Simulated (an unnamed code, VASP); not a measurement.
# W2C: VASP beside the unnamed code, part 2 of 2

One calculation is typed for both programs; each brings its own data sets. How far apart do they land? The cell is taken from a series of runs on this material, whose earlier steps may have relaxed, scaled, displaced or heated it; both programs get it as it stands.

VASP 6.6.1 and the unnamed code.

So far: Starting point; VASP: zone-centre phonons, PBE.

## (3) the unnamed code: zone-centre phonons, PBE

Level of this step: the unnamed code beside VASP: Kohn-Sham DFT, plane waves, PBE (unnamed code).

The unnamed code runs on its PAW soft_1 files.

The same cell, functional, mesh and smearing now go to the unnamed code, which takes its cutoff from its data sets.

input.yaml reads:

```yaml
crystal:
  lattice:
    - [2.9314068901, 0.0, 0.0]
    - [-1.465703445, 2.5386728356, 0.0]
    - [0.0, 0.0, 28.6]
  atoms:
    - { symbol: C, position: [0.0, 0.0, 0.3496503497] }
    - { symbol: W, position: [0.3333333333, 0.6666666667, 0.3936868931] }
    - { symbol: W, position: [0.6666666667, 0.3333333333, 0.3056138063] }
  periodic: [true, true, false]
kpoints:
  mp_grid: { grid: [18, 18, 1] }
hamiltonian:
  xc: pbe
  pseudopotentials: { kind: paw, paw: { folder: soft_1 } }
scf:
  occupations: { method: methfessel_paxton, width: 0.2 }
output:
  eigenvalues: true
phonons:
  method: dfpt
```

Started as:

```bash
dft run input.yaml --threads 4 --pin off --max-ram 16384MiB --backend cpu --events-out ev --progress --plain --runs-dir out
```

Numbers of over 12 decimals in the logs are rounded to 6 here.

The log of the run:

```text
Warning: crystal.symmetry: narrowed to the stabiliser of the run's FFT grids — unitary ops 12 → 6. A phonons.method: dfpt run fills in the rows of the dynamical matrix that it does not solve by its symmetry operations, which is exact only for operations that map its FFT grids onto themselves: filled in by any other, the frequencies could depend on the order in which like atoms are typed, or, by more than the grids' own error, on where the crystal sits among the grids' points. Excluded: 6 operations. The run can therefore solve more perturbations, solve them on more k-points, or both, and cost more. [rest of the remark cut]
Engine: dft, aarch64-unknown-linux-gnu
Pseudopotentials: kind: paw
Pseudopotential: C, paw, valence charge 4, recommended cutoff 420 eV (normal), soft_1/C.paw
Pseudopotential: W, paw, valence charge 14, recommended cutoff 420 eV (normal), soft_1/W.paw
Functional definition: PBE
  parameter kappa = 0.804
  parameter beta = 0.066725
  exchange = pbe_x(kappa = kappa, mu = beta*pi^2/3)
  correlation = pbe_c(beta = beta)
Crystal: 3 atoms, lattice volume = 212.838 Å³
Basis set: ecut = 420 eV, 4115 PW (Γ), exchange–correlation on 40×40×384 points (8 copies of the dense FFT grid, shifted against one another)
Bands: 20, of which v1, the nominal top of the filled ones, is band 16 counted from 1 (15 counted from 0)
Symmetry: 12 space group operations
k-points: 91 of 324 (irreducible under 2 space group operations, time reversal used)
Non-local potential: C, projectors of the file, l = 0: 2, l = 1: 2, l = 2: 1
Non-local potential: W, projectors of the file, l = 0: 3, l = 1: 2, l = 2: 2, l = 3: 1
PAW form: soft (Blöchl's): semilocal exchange-correlation on the pseudo side does not see the compensation charge
PAW one-centre angular grid: C, 110 points (default); XC on 64 Gauss nodes
PAW one-centre angular grid: W, 590 points (default); XC on 64 Gauss nodes
Initial density: superposition of atomic densities (neutral atoms: chi_scale 0, normalization atom)
Initial wavefunctions: pseudopotential atomic-orbital guess
Functional: x = pbe(κ = 0.804, μ = 0.219515), c = pbe(β = 0.066725)
SCF iter   1: F=—  HF=-21022.458366 eV  |F-HF|=—  |Δ(HF+E_count)|=         —  Δρ=5.28e-2  dr2=1.35e1  ethr=3.10e-3  ⟨swp⟩=11.4  Hψ=32893  notcnv=0
automatic band count: the SCF goes on with 24 bands, as 20 were too few: they end inside the smearing window of the response
preconditioner: auto → LDOS  [metal: Δε(μ)=0.027 eV  Ē_g=9.414 eV  σ=0.200 eV  W_gap=0.11  n_scr=18 (ndim 8)  ℏωp=10.2 eV  f_vac=0.742  D(μ)=2.77/eV (n_scr^D=12)  β→1.0]
SCF iter   2: F=—  HF=-21019.735077 eV  |F-HF|=—  |Δ(HF+E_count)|=    2.72e0  S|Δr|=    0.00e0  Δρ=1.83e-2  dr2=5.62e-1  ethr=3.10e-3  ⟨swp⟩=4.5  Hψ=6943  notcnv=0  defer=263
SCF iter   3: F=—  HF=-21019.737249 eV  |F-HF|=—  |Δ(HF+E_count)|=   2.17e-3  S|Δr|=    0.00e0  Δρ=5.65e-3  dr2=1.76e-1  ethr=1.76e-3  ⟨swp⟩=3.1  Hψ=5701  notcnv=0  defer=247
SCF iter   4: F=—  HF=-21019.696326 eV  |F-HF|=—  |Δ(HF+E_count)|=   4.09e-2  S|Δr|=    0.00e0  Δρ=1.42e-3  dr2=4.42e-3  ethr=5.50e-4  ⟨swp⟩=3.9  Hψ=4813  notcnv=0  defer=247
SCF iter   5: F=—  HF=-21019.695512 eV  |F-HF|=—  |Δ(HF+E_count)|=   8.14e-4  S|Δr|=    0.00e0  Δρ=2.76e-4  dr2=2.95e-4  ethr=1.38e-5  ⟨swp⟩=3.7  Hψ=4446  notcnv=0  defer=247
SCF iter   6: F=—  HF=-21019.695503 eV  |F-HF|=—  |Δ(HF+E_count)|=   9.04e-6  S|Δr|=    0.00e0  Δρ=7.19e-5  dr2=1.43e-5  ethr=9.21e-7  ⟨swp⟩=3.3  Hψ=3625  notcnv=0  defer=247
SCF iter   7: F=—  HF=-21019.695511 eV  |F-HF|=—  |Δ(HF+E_count)|=   8.47e-6  S|Δr|=    0.00e0  Δρ=1.05e-5  dr2=4.42e-7  ethr=4.47e-8  ⟨swp⟩=3.9  Hψ=4676  notcnv=0  defer=247
SCF iter   8: F=—  HF=-21019.695635 eV  |F-HF|=—  |Δ(HF+E_count)|=   1.24e-4  S|Δr|=    0.00e0  Δρ=3.36e-6  dr2=2.87e-8  ethr=1.38e-9  ⟨swp⟩=3.5  Hψ=4427  notcnv=0  defer=247
SCF iter   9: F=—  HF=-21019.695635 eV  |F-HF|=—  |Δ(HF+E_count)|=   9.86e-8  S|Δr|=    0.00e0  Δρ=6.00e-7  dr2=6.56e-10  ethr=8.96e-11  ⟨swp⟩=4.2  Hψ=4916  notcnv=0  defer=247
SCF iter  10: F=—  HF=-21019.695635 eV  |F-HF|=—  |Δ(HF+E_count)|=   7.54e-9  S|Δr|=    0.00e0  Δρ=1.04e-7  dr2=2.34e-11  ethr=2.05e-12  ⟨swp⟩=3.9  Hψ=4724  notcnv=0  defer=247
SCF iter  11: F=-21019.695635 eV  HF=-21019.695635 eV  |F-HF|=1.82e-11  |Δ(HF+E_count)|=  5.24e-10  S|Δr|=    0.00e0  Δρ=1.90e-8  dr2=4.54e-13  ethr=1.00e-12  ⟨swp⟩=25.5  Hψ=22339  notcnv=0
SCF 1 converged in 11 iterations: F = -21019.695635 eV  dr2 = 4.54e-13
  greatest PAW one-centre occupation: 0.999 electrons in one spin orbital (limit 2), on the W atom at site 2 (counted from 0), in its partial waves of l = 0
DFPT response loops at Γ: preconditioner auto → none (partly filled bands, converged f_vac=0.745); β = 0.50; Broyden in place of MSR1
SCF converged after 11 iterations
Stability not checked: this state was not tested for a lower state beside it, because cold or Methfessel-Paxton smearing, or corrected tetrahedra, fill the levels in a way that the test cannot read (fill_not_monotonic; see scf.lower_state_search)
Free energy (F): -21019.695635 eV
Harris-Foulkes:  -21019.695635 eV  (|F-HF|=1.82e-11)
Internal energy: -21019.698140 eV  (E = F + TS)
E sigma→0 (E₀):  -21019.696261 eV
Entropy (-TS):   0.002504 eV (0.835 meV/atom)
Fermi energy:    -5.222238 eV
Step filling:    the computed levels leave a gap of 0.0000 eV = 0.0 smearing widths at the electron count; against every level under it full and every level over it empty, smearing changes F+E_penalty+E_count by +0.197 meV and its σ→0 estimate by -0.429 meV
--- Per-component energies (eV) ---
  E_band       = -1003.077832
  E_kinetic    = 927.435884
  E_local      = -72106.255071  (includes V_loc(G=0)·N_el)
  E_nonlocal   = -26.941382
  E_hartree    = 35525.844324
  E_xc         = -579.934224
  E_vxc        = -517.380038  (∫ρ·V_xc dr)
  E_paw        = -17255.168424  (= ΣΔE_a)
  E_vpaw       = -331.626145  (= ΣTr[D̂ρ^β])
  E_aug_tail   = 0.000305  (compensation charges beyond the density's cutoff)
  E_ewald      = 32495.320448
  E_smearing   = 0.002504  (= −TS)
  E_closure    = -0.000000  (closes the sum)
  Σ components = -21019.695635   (vs F -21019.695635, Δ=0.00e0)
--- Band table (eV; the first three rows and the last of 91) ---
  k-point 0: bands = [... 12 lower, -8.4243, -6.2270, -6.2220, -6.2220, -6.1984, -4.3754, -4.3754, -3.6105, ... 4 higher]
  k-point 1: bands = [... 12 lower, -8.3704, -6.4752, -6.2348, -6.1288, -6.1109, -4.5333, -4.4724, -3.5519, ... 4 higher]
  k-point 2: bands = [... 12 lower, -8.2425, -6.8645, -6.5307, -5.9171, -5.8569, -4.6529, -4.5977, -3.4662, ... 4 higher]
  k-point 90: bands = [... 12 lower, -7.8653, -7.0432, -6.6215, -5.6364, -4.1842, -3.3932, -2.3109, -1.6140, ... 4 higher]
  ° read free of the cell's end (the report's vacuum.weakly_bound_levels)
--- Phonons (Γ-DFPT): 6 representative perturbations + reference, on 91 of 324 k-points (Σ response iterations 32) ---
  ASR residual: 3.959e-5 → 0.000e0 eV/Å²; symmetrization residual: 5.368e-6 eV/Å²
  The last average, over the group as it would stand without the narrowing to the FFT grids, took up to 6.863e-7 eV/Å² of the zone centre's force constants
  ASR residual per site (eV/Å²): 3.96e-5 1.22e-5 1.07e-5
  Γ frequencies (cm⁻¹): 0.00 0.00 0.00 96.34 96.34 138.46 622.40 622.40 697.64
  non-analytic LO–TO correction: not included (Born effective charges unavailable; polar crystals: no LO–TO splitting at Γ)
```

The job ended after 74 s (4 threads of Arm Neoverse V2, shared host; peak memory 1.5 GiB).

The column dr2 measures how far the density is from self-consistency, as an energy; F and HF (Harris–Foulkes) agree once it is small.

## (4) Side by side

Known differences besides the potentials themselves: the unnamed code cuts the interaction across the vacuum, VASP repeats the sheet without a dipole correction; the data sets hold 32 valence electrons in the unnamed code (on its PAW soft_1 files) and 16 in VASP; the cutoff is 420 eV in the unnamed code and 600 eV in VASP. Total energies have different zeros and are not compared.

The two programs side by side:

```tsv
quantity	unnamed code	VASP	difference
optical mode 1 to 2 (cm⁻¹)	96.3	98.0	-1.68 %
optical mode 3 (cm⁻¹)	138.5	140.3	-1.34 %
optical mode 4 to 5 (cm⁻¹)	622.4	634.5	-1.90 %
optical mode 6 (cm⁻¹)	697.6	711.6	-1.96 %
```

Modes are paired by rising frequency, not by their patterns, so a pair may set unlike modes beside each other; they are those without the splitting of longitudinal modes. Where the cell holds vacuum, a pressure given here is an average over it and none of the material.

## (5) What came out

```json
{
  "r.m.s. difference of the optical zone-centre modes, each program's sorted by frequency (zone-centre phonons, PBE)": "9.1 cm⁻¹",
  "difference in optical mode 6 (zone-centre phonons, PBE)": "-2.0 %"
}
```

**Reading.** The r.m.s. difference of the optical zone-centre modes, each program's sorted by frequency is 9.1 cm⁻¹ (zone-centre phonons, PBE). The data sets hold unlike numbers of valence electrons (32 in the unnamed code and 16 in VASP), so part of the differences may come from the potentials. Among the rows given in per cent, the largest difference of the zone-centre phonons, PBE pair is in optical mode 6, -2.0 %. Such differences can come from data sets, numerical settings and the points named under the comparisons, not from the functional's error against experiment.

[Lines on the potential files, build, host, timing and source positions are cut from VASP's logs without a mark.]

[Logs are printed without paths, hosts, clocks, repeated set-up lines and the standing remarks that a program may print on its own settings, such as how far it seeks lower states.]

[Hosts, paths, dates, database ids (printed as entryN), source tags and the programs' standing remarks are cut or masked in the printed files.]

[VASP runs that did not converge can be left out without a line of their own.]
